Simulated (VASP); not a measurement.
OSZICAR of a VASP run on KI (rock salt):

### OSZICAR
```
       N       E                     dE             d eps       ncg     rms          rms(c)
DAV:   1     0.978447928977E+02    0.97845E+02   -0.70939E+03   696   0.117E+03
DAV:   2     0.102466137393E+01   -0.96820E+02   -0.89137E+02   816   0.270E+02
DAV:   3    -0.397068629549E+01   -0.49953E+01   -0.49646E+01   900   0.554E+01
DAV:   4    -0.419365242873E+01   -0.22297E+00   -0.22281E+00  1180   0.110E+01
DAV:   5    -0.419529639708E+01   -0.16440E-02   -0.16439E-02   884   0.949E-01    0.931E+00
DAV:   6    -0.413504821768E+01    0.60248E-01   -0.81406E-02   832   0.205E+00    0.609E+00
DAV:   7    -0.413343267755E+01    0.16155E-02   -0.13279E-01   876   0.247E+00    0.637E-01
DAV:   8    -0.413193484899E+01    0.14978E-02   -0.21391E-02   836   0.130E+00    0.159E-01
DAV:   9    -0.413209434227E+01   -0.15949E-03   -0.89010E-04   936   0.234E-01    0.103E-01
DAV:  10    -0.413220663861E+01   -0.11230E-03   -0.15385E-04   832   0.106E-01    0.801E-02
DAV:  11    -0.413221039301E+01   -0.37544E-05   -0.18980E-05   888   0.470E-02    0.107E-02
DAV:  12    -0.413221053131E+01   -0.13830E-06   -0.13835E-06   684   0.106E-02
   1 F= 0.61136563E+01 E0= 0.61136563E+01  d E =0.611366E+01
       N       E                     dE             d eps       ncg     rms          rms(c)
DAV:   1    -0.704416160408E+01   -0.29120E+01   -0.13925E+02   860   0.131E+02    0.254E+01
DAV:   2    -0.260557062843E+01    0.44386E+01   -0.78304E+00   812   0.352E+01    0.663E+00
DAV:   3    -0.143692052661E+01    0.11687E+01   -0.42625E+00  1244   0.180E+01    0.430E+00
DAV:   4    -0.144363535856E+01   -0.67148E-02   -0.12399E-01  1112   0.230E+00    0.297E+00
DAV:   5    -0.147341788678E+01   -0.29783E-01   -0.99520E-02  1096   0.180E+00    0.705E-01
DAV:   6    -0.147528926488E+01   -0.18714E-02   -0.31129E-03   848   0.579E-01    0.162E-01
DAV:   7    -0.147554899982E+01   -0.25973E-03   -0.21236E-03  1124   0.358E-01    0.116E-01
DAV:   8    -0.147552523573E+01    0.23764E-04   -0.34750E-05   900   0.513E-02    0.586E-02
DAV:   9    -0.147552193812E+01    0.32976E-05   -0.42230E-05  1180   0.668E-02    0.369E-03
DAV:  10    -0.147552213397E+01   -0.19586E-06   -0.11470E-06   668   0.121E-02
   2 F= 0.64308770E+01 E0= 0.64308770E+01  d E =0.317221E+00
       N       E                     dE             d eps       ncg     rms          rms(c)
DAV:   1    -0.513258064679E+01   -0.36571E+01   -0.48296E+01   756   0.785E+01    0.117E+01
DAV:   2    -0.394112473852E+01    0.11915E+01   -0.44226E+00  1048   0.207E+01    0.723E+00
DAV:   3    -0.346200936475E+01    0.47912E+00   -0.70500E-01  1288   0.765E+00    0.654E+00
DAV:   4    -0.338146351754E+01    0.80546E-01   -0.20332E-01  1164   0.303E+00    0.296E+00
DAV:   5    -0.337428967839E+01    0.71738E-02   -0.10367E-01  1216   0.213E+00    0.377E-01
DAV:   6    -0.337487323041E+01   -0.58355E-03   -0.13117E-03   856   0.302E-01    0.147E-01
DAV:   7    -0.337496840591E+01   -0.95176E-04   -0.26410E-04  1108   0.809E-02    0.329E-02
DAV:   8    -0.337496153796E+01    0.68680E-05   -0.12620E-05   960   0.401E-02    0.234E-02
DAV:   9    -0.337496044314E+01    0.10948E-05   -0.44904E-06  1000   0.158E-02    0.255E-03
DAV:  10    -0.337496064655E+01   -0.20341E-06   -0.14734E-07   508   0.312E-03
   3 F= 0.59393741E+01 E0= 0.59393741E+01  d E =-.174282E+00
       N       E                     dE             d eps       ncg     rms          rms(c)
DAV:   1    -0.333911926284E+01    0.35841E-01   -0.31318E-02   856   0.197E+00    0.217E-01
DAV:   2    -0.333821659921E+01    0.90266E-03   -0.23980E-03   868   0.546E-01    0.127E-01
DAV:   3    -0.333788789880E+01    0.32870E-03   -0.10970E-03  1212   0.308E-01    0.101E-01
DAV:   4    -0.333790775694E+01   -0.19858E-04   -0.30944E-05   868   0.772E-02    0.334E-02
DAV:   5    -0.333790980833E+01   -0.20514E-05   -0.38708E-05  1168   0.416E-02    0.935E-03
DAV:   6    -0.333791113381E+01   -0.13255E-05   -0.49326E-07   620   0.678E-03    0.325E-03
DAV:   7    -0.333791145512E+01   -0.32131E-06   -0.17662E-07   448   0.331E-03
   4 F= 0.59389992E+01 E0= 0.59389992E+01  d E =-.174657E+00
```

Problem. Which electronic solver shows in the log?

Solution. It is blocked Davidson (ALGO = Normal, or the opening steps of other solvers). The INCAR had ALGO = Normal.

Problem. Can the final energy be trusted as converged?

Solution. Self-consistency was reached. It stopped with EDIFF = 1E-6, NELM = 100, NSW = 40 and EDIFFG = -0.02 after 4 ionic steps (PBE GGA, plane waves, VASP's PBE PAW potentials (set 64)). Energy and stress use the plane-wave basis of the starting cell.

The compound is KI in the rock salt structure. This run relaxes it under an external pressure of 30 GPa, where rock salt is not the stable phase: KI turns to the CsCl structure at far lower pressure. Symmetry was kept, so distortions that lower it aren't found.
